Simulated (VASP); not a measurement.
# Sm2SeO2 (P-3m1) in VASP: single point with PBEsol

Aim: the single point of Sm2SeO2 with PBEsol.

Program: VASP 6.6.1. These are calculated values, not measurements. Logs are shortened: lines on timing, memory, paths and dates and some standing lists are left out, and cuts for length are marked.

## Step 1: The cell of the first run

The structure is trigonal, space group P-3m1 (No. 164). Conventional cell: a = 3.963 Å, b = 3.963 Å, c = 6.750 Å, α = 90.00°, β = 90.00°, γ = 120.00°. Sm (site symmetry 3m) has 4 O at 2.36 to 2.37 Å and 3 Se at 2.97 Å within 3.1 Å. Within 3.1 Å of O (site symmetry 3m) lie 4 Sm at 2.36 to 2.37 Å and 3 O at 2.88 Å. Se (site symmetry -3m) has 6 Sm at 2.97 Å and 6 O at 3.39 Å and 6 Se at 3.96 Å within 4.0 Å.

## Step 2: Single point, PBEsol, collinear spin, antiferromagnetic start

INCAR reads:

```
SYSTEM = Sm2SeO2
PREC = Accurate ; ENCUT = 600
EDIFF = 1E-6 ; ISMEAR = 0
SIGMA = 0.05 ; LREAL = .False.
LASPH = .True. ; NELM = 200
ALGO = Normal ; ISIF = 2
LWAVE = .False. ; LCHARG = .False.
ISPIN = 2 ; MAGMOM = 5.52 -5.52 0.07 -0.07 0
LORBIT = 11 ; LMAXMIX = 6
GGA = PS ; NBANDS = 37
GGA_COMPAT = .False.
```

KPOINTS reads:

```
regular mesh
0
Gamma
  6 6 3
  0 0 0
```

POSCAR reads:

```
Sm2SeO2
1.0
    3.9628170300      0.0000000000      0.0000000000
   -1.9814085200      3.4319002200      0.0000000000
    0.0000000000      0.0000000000      6.7496360000
Sm O Se
2 2 1
Direct
    0.3333333333      0.6666666667      0.2800000000
    0.6666666667      0.3333333333      0.7200000000
    0.3333333333      0.6666666667      0.6300000000
    0.6666666667      0.3333333333      0.3700000000
    0.0000000000      0.0000000000      0.0000000000
```

Potentials or basis: VASP PAW PBE potentials, release 64 (Sm, O, Se).

Launch:

```bash
$ cat potpaw_PBE.64/Sm/POTCAR potpaw_PBE.64/O/POTCAR potpaw_PBE.64/Se/POTCAR > POTCAR
$ mpirun -np 1 vasp_std > vasp.out
```

OUTCAR:

```text
SYSTEM = Sm2SeO2
   PREC = Accurate
   ENCUT = 600
   EDIFF = 1E-6
   ISMEAR = 0
   LREAL = .False.
   LASPH = .True.
   NELM = 200
   ISIF = 2
   ISPIN = 2
   LORBIT = 11
   GGA = PS

 ion  position               nearest neighbor table
   1  0.333  0.667  0.280-   3 2.36   4 2.37   4 2.37   4 2.37   5 2.97   5 2.97   5 2.97
   2  0.667  0.333  0.720-   4 2.36   3 2.37   3 2.37   3 2.37   5 2.97   5 2.97   5 2.97
   3  0.333  0.667  0.630-   1 2.36   2 2.37   2 2.37   2 2.37
   4  0.667  0.333  0.370-   2 2.36   1 2.37   1 2.37   1 2.37
   5  0.000  0.000  0.000-   2 2.97   1 2.97   2 2.97   1 2.97   1 2.97   2 2.97

  LATTYP: Found a hexagonal cell.
 ALAT       =     3.9628170300
 C/A-ratio  =     1.7032418981

  Lattice vectors:

 A1 = (   3.9628170300,   0.0000000000,   0.0000000000)
 A2 = (  -1.9814085200,   3.4319002200,   0.0000000000)
 A3 = (   0.0000000000,   0.0000000000,   6.7496360000)

Analysis of symmetry for initial positions (statically):
=====================================================================
 Subroutine PRICEL returns:
 Original cell was already a primitive cell.

 Routine SETGRP: Setting up the symmetry group for a
 hexagonal supercell.

 Subroutine GETGRP returns: Found 12 space group operations
 (whereof 12 operations were pure point group operations)
 out of a pool of 24 trial point group operations.

The static configuration has the point symmetry D_3d.

Analysis of symmetry for dynamics (positions and initial velocities):
=====================================================================
 Subroutine PRICEL returns:
 Original cell was already a primitive cell.

 Routine SETGRP: Setting up the symmetry group for a
 hexagonal supercell.

 Subroutine GETGRP returns: Found 12 space group operations
 (whereof 12 operations were pure point group operations)
 out of a pool of 24 trial point group operations.

The dynamic configuration has the point symmetry D_3d.

Analysis of structural, dynamic, and magnetic symmetry:
=====================================================================
 Subroutine PRICEL returns:
 Original cell was already a primitive cell.

 Routine SETGRP: Setting up the symmetry group for a
 hexagonal supercell.

 Subroutine GETGRP returns: Found 12 space group operations
 (whereof 12 operations were pure point group operations)
 out of a pool of 24 trial point group operations.

The overall configuration has the point symmetry D_3d.

 Subroutine INISYM returns: Found 12 space group operations
 (whereof 12 operations are pure point group operations),
 and found     1 'primitive' translations

----------------------------------------------------------------------------------------

                                     Primitive cell

  volume of cell :      91.7950

  direct lattice vectors                    reciprocal lattice vectors
     3.962817030  0.000000000  0.000000000     0.252345741  0.145691882  0.000000000
    -1.981408520  3.431900220  0.000000000     0.000000000  0.291383763  0.000000000
     0.000000000  0.000000000  6.749636000     0.000000000  0.000000000  0.148156138

  length of vectors
     3.962817030  3.962817034  6.749636000     0.291383763  0.291383763  0.148156138

  position of ions in fractional coordinates (direct lattice)
     0.333333333  0.666666667  0.280000000
     0.666666667  0.333333333  0.720000000
     0.333333333  0.666666667  0.630000000
     0.666666667  0.333333333  0.370000000
     0.000000000  0.000000000  0.000000000

  ion indices of the primitive-cell ions
   primitive index   ion index
                 1           1
                 2           2
                 3           3
[... 22 lines left out ...]
     0.000000000  0.000000000  0.000000000

 Subroutine IBZKPT returns following result:
 ===========================================

 Found     17 irreducible k-points:

 Following reciprocal coordinates:
            Coordinates               Weight
  0.000000  0.000000  0.000000      1.000000
  0.166667  0.000000  0.000000      6.000000
  0.333333  0.000000  0.000000      6.000000
  0.500000  0.000000  0.000000      3.000000
  0.166667  0.166667  0.000000      6.000000
  0.333333  0.166667  0.000000     12.000000
[... 9 lines left out ...]
 -0.166667  0.500000  0.333333     12.000000
  0.333333  0.333333  0.333333      4.000000
   k-points           NKPTS =     17   k-points in BZ     NKDIM =     17   number of bands    NBANDS=     37
   number of dos      NEDOS =    301   number of ions     NIONS =      5
   total plane-waves  NPLWV =  55296
   dimension x,y,z NGX =    32 NGY =   32 NGZ =   54
   dimension x,y,z NGXF=    64 NGYF=   64 NGZF=  108
   ions per type =               2   2   1
   NGX,Y,Z   is equivalent  to a cutoff of  13.42, 13.42, 13.30 a.u.
   NGXF,Y,Z  is equivalent  to a cutoff of  26.85, 26.85, 26.60 a.u.
 SYSTEM =  Sm2SeO2
   PREC   = accura    normal or accurate (medium, high low for compatibility)
   ISTART =      0    job   : 0-new  1-cont  2-samecut
   ICHARG =      2    charge: 1-file 2-atom 10-const
   ISPIN  =      2    spin polarized calculation?
   LNONCOLLINEAR =      F non collinear calculations
   LSORBIT =      F    spin-orbit coupling
   LASPH  =      T    aspherical Exc in radial PAW
   ENCUT  =  600.0 eV  44.10 Ry    6.64 a.u.   7.91  7.91 13.48*2*pi/ulx,y,z
   NELM   =    200;   NELMIN=  2; NELMDL= -5     # of ELM steps
   EDIFF  = 0.1E-05   stopping-criterion for ELM
   LREAL  =      F    real-space projection
   EDIFFG = 0.1E-04   stopping-criterion for IOM
   NSW    =      0    number of steps for IOM
   IBRION =     -1    ionic relax: 0-MD 1-quasi-New 2-CG
   NFREE  =      0    steps in history (QN), initial steepest desc. (CG)
   ISIF   =      2    stress and relaxation
   ISYM   =      2    0-nonsym 1-usesym 2-fastsym
   POTIM  = 0.5000    time-step for ionic-motion
   TEBEG  =    0.0;   TEEND  =   0.0 temperature during run
   PSTRESS=    0.0 pullay stress
   NELECT =      50.0000    total number of electrons
   NUPDOWN=      -1.0000    fix difference up-down
   EMIN   =  10.00;   EMAX   =-10.00  energy-range for DOS
   EFERMI =   0.00;   METHOD = LEGACY
   ISMEAR =     0;   SIGMA  =   0.05  broadening in eV -4-tet -1-fermi 0-gaus
   EFERMI_NEDOS =   21; number of points for ismear=-14 and -15
   IALGO  =     38    algorithm
   IMIX   =      4    mixing-type and parameters
     AMIX     =   0.40;   BMIX     =  1.00
     AMIX_MAG =   1.60;   BMIX_MAG =  1.00
  volume/ion in A,a.u.               =      18.36       123.89
  Fermi-wavevector in a.u.,A,eV,Ry     =   1.336981  2.526527 24.320653  1.787518
  Thomas-Fermi vector in A             =   2.465565
   LORBIT       =     11    0 simple, 1 ext, 2 COOP (PROOUT), +10 PAW based schemes
   GGA     = PS    functional components
   LHFCALC =     F    Hartree Fock is set to
   AEXX    =    0.0000 exact exchange contribution
   IVDW    =     0    specifies the selected vdW correction
   LEPSILON=     F    determine dielectric tensor
   LRPA    =     F    only Hartree local field effects (RPA)
 spin polarized calculation
 Gauss-broadening in eV      SIGMA  =   0.05
  energy-cutoff  :      600.00
  volume of cell :       91.79
 maximum number of plane-waves:      3096
   NGX = 15   NGY = 15   NGZ = 27

 number of electron      49.9999998 magnetization      -0.0000000

 number of electron      49.9999998 magnetization       0.0000000

 Free energy of the ion-electron system (eV)
  ---------------------------------------------------
  ext. energy  EPLUGINS =         0.00000000
  ---------------------------------------------------
  free energy    TOTEN  =       -47.19842707 eV

  energy without entropy =      -47.17438571  energy(sigma->0) =      -47.18640639

 E-fermi :   2.9657     XC(G=0): -10.7510

 val. band max:        2.9620541493   @ k =   0.3333   0.3333   0.3333
 cond. band min:       2.9658598073   @ k =   0.3333   0.1667   0.0000
 fundamental gap:      0.0038056580
 Fermi energy:         2.9656774198

 spin component 1

 k-point     1 :       0.0000    0.0000    0.0000
  band No.  band energies     occupation
      1     -36.2662      1.00000
      2     -33.9389      1.00000
      3     -16.4640      1.00000
      4     -15.5797      1.00000
      5     -15.5797      1.00000
      6     -14.6284      1.00000
[... 669 lines left out ...]
     36       7.6442      0.00000
     37       8.5299      0.00000
 Fermi energy:         2.9656774198

 spin component 2

 k-point     1 :       0.0000    0.0000    0.0000
  band No.  band energies     occupation
      1     -36.2662      1.00000
      2     -33.9389      1.00000
      3     -16.4640      1.00000
      4     -15.5797      1.00000
      5     -15.5797      1.00000
      6     -14.6284      1.00000
[... 669 lines left out ...]
     36       7.6442      0.00000
     37       8.5299      0.00000

------------------------ aborting loop because EDIFF is reached ----------------------------------------

  FORCE on cell =-STRESS in cart. coord.  units (eV):
  Direction    XX          YY          ZZ          XY          YZ          ZX
  --------------------------------------------------------------------------------------
  -------------------------------------------------------------------------------------
  Total       -2.3017655     -2.3017655     -0.4410578      0.0000000      0.0000000      0.0000000
  in kB      -40.1746998    -40.1746999     -7.6981619      0.0000001      0.0000000      0.0000000
  external PRESSURE =     -29.3491872 kB  Pullay stress =       0.0000000 kB

 VOLUME and BASIS-vectors are now :
 -----------------------------------------------------------------------------
  energy-cutoff  :      600.00
  volume of cell :       91.79
      direct lattice vectors                 reciprocal lattice vectors
     3.962817030  0.000000000  0.000000000     0.252345741  0.145691882  0.000000000
    -1.981408520  3.431900220  0.000000000     0.000000000  0.291383763  0.000000000
     0.000000000  0.000000000  6.749636000     0.000000000  0.000000000  0.148156138

 POSITION                                       TOTAL-FORCE (eV/Angst)
 -----------------------------------------------------------------------------------
     -0.00000      2.28793      1.88990        -0.000000      0.000000      1.105967
      1.98141      1.14397      4.85974         0.000000      0.000000     -1.105967
     -0.00000      2.28793      4.25227         0.000000      0.000000      0.014310
      1.98141      1.14397      2.49737        -0.000000     -0.000000     -0.014310
      0.00000      0.00000      0.00000        -0.000000      0.000000      0.000000
 -----------------------------------------------------------------------------------
    total drift:                               -0.000000      0.000000      0.000000

  FREE ENERGIE OF THE ION-ELECTRON SYSTEM (eV)
  ---------------------------------------------------
  free  energy   TOTEN  =       -47.1984270679 eV

  energy  without entropy=      -47.1743857087  energy(sigma->0) =      -47.18640639

 total charge

# of ion       s       p       d       f       tot
--------------------------------------------------
    1        2.023   5.654   0.518   5.256  13.452
    2        2.023   5.654   0.518   5.256  13.452
    3        1.557   3.406   0.000   0.000   4.963
    4        1.557   3.406   0.000   0.000   4.963
    5        1.443   2.477   0.015   0.000   3.935
--------------------------------------------------
tot          8.604  20.598   1.051  10.511  40.764

 magnetization (x)

# of ion       s       p       d       f       tot
--------------------------------------------------
    1       -0.013  -0.077   0.056   5.090   5.056
    2        0.013   0.077  -0.056  -5.090  -5.056
    3        0.002   0.058   0.000   0.000   0.060
    4       -0.002  -0.058   0.000   0.000  -0.060
    5        0.000   0.000   0.000   0.000   0.000
--------------------------------------------------
tot          0.000   0.000   0.000   0.000   0.000
```

It took 8.7 min on 1 thread of Intel Xeon Platinum 8375C at 2.90GHz (Ice Lake), shared host; peak memory 0.36 GiB.

What came out:

```yaml
Free_energy: -47.1984 eV
Pressure: -2.9 GPa
Largest_force: 1.106 eV/Å
Band_gap_on_the_k_mesh: zero (filled and empty bands overlap)
Net_moment: 0.00 μB per cell
Site_moments: Sm +5.06, -5.06; O +0.06, -0.06; Se +0.00 μB
Valence_electrons_inside_the_program's_atomic_spheres: Sm 13.45; O 4.96; Se 3.94
```

Forces in eV/Å, atoms in the order of the input:
```
Sm   0.000  0.000  1.106
Sm   0.000  0.000 -1.106
O    0.000  0.000  0.014
O    0.000  0.000 -0.014
Se   0.000  0.000  0.000
```

Levels at points of the mesh, in eV from the Fermi level:
Spin up:
```tsv
k point	band 21	band 22	band 23	band 24	band 25	band 26	band 27	band 28	band 29	band 30
(0.00, 0.00, 0.00)	-0.45	-0.44	-0.44	0.06	0.15	0.20	0.20	2.56	2.97	3.50
(0.50, 0.00, 0.00)	-0.41	-0.40	-0.32	-0.18	-0.08	-0.01	0.21	2.64	3.03	3.29
```
Spin down:
```
           k point  band 23  band 24  band 25  band 26  band 27  band 28
(0.00, 0.00, 0.00)    -0.44     0.06     0.15     0.20     0.20     2.56
(0.50, 0.00, 0.00)    -0.32    -0.18    -0.08    -0.01     0.21     2.64
```

Caveat: the magnetic or orbital state may not be the lowest; the PAW data sets were made with another functional, which shifts forces and pressure a little; spin-orbit coupling is left out, which moves the levels of the heavy elements; semilocal functionals describe open f shells poorly, which spoils levels, moments and volumes. The state reached can hang on the start; a lower one may exist.
